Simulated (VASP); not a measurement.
A cell of Yb (fcc) near equilibrium:

```yaml
crystal:
  lattice:
    - [0.00000, 2.64044, 2.64044]
    - [2.64044, 0.00000, 2.64044]
    - [2.64044, 2.64044, 0.00000]
  atoms:
    - { symbol: Yb, position: [0.00000, 0.00000, 0.00000] }
```

The numbers are results of PBEsol GGA, VASP's PBE PAW potentials (set 64) (plane waves; VASP 6.6.1), not measurements.

The 4f electrons are frozen in the core of the lanthanide potential, so 4f levels are missing. In divalent Yb this shell is full and carries no moment.

| run | ΔE (meV/atom) | σxx | σyy | σzz | largest shear component, with its sign (GPa) | largest force (eV/Å) | gap (eV) |
|---|---|---|---|---|---|---|---|
| as it is | 0.0 | -0.02 | -0.02 | -0.02 | 0.00 | 0.000 | 0.15 |
| after one change | 0.3 | -0.02 | -0.02 | -0.02 | -0.27 | 0.000 | 0.13 |
Stress is in GPa, positive when the cell is compressed; gaps are those between levels on an 8×8×8 k-mesh, without spin–orbit coupling. Such a mesh can miss band crossings, so these small gaps don't show a semiconductor: real fcc Yb is a (semi)metal at ambient pressure.

Which change was made?
A) shear strain γ_xy = +4.0 %
B) uniaxial strain of +4.0 % along y
C) biaxial strain of +3.0 % in the xz plane
D) shear strain γ_yz = +1.0 %

D, shear strain γ_yz = +1.0 %

The crystal is elemental Yb in the fcc structure.
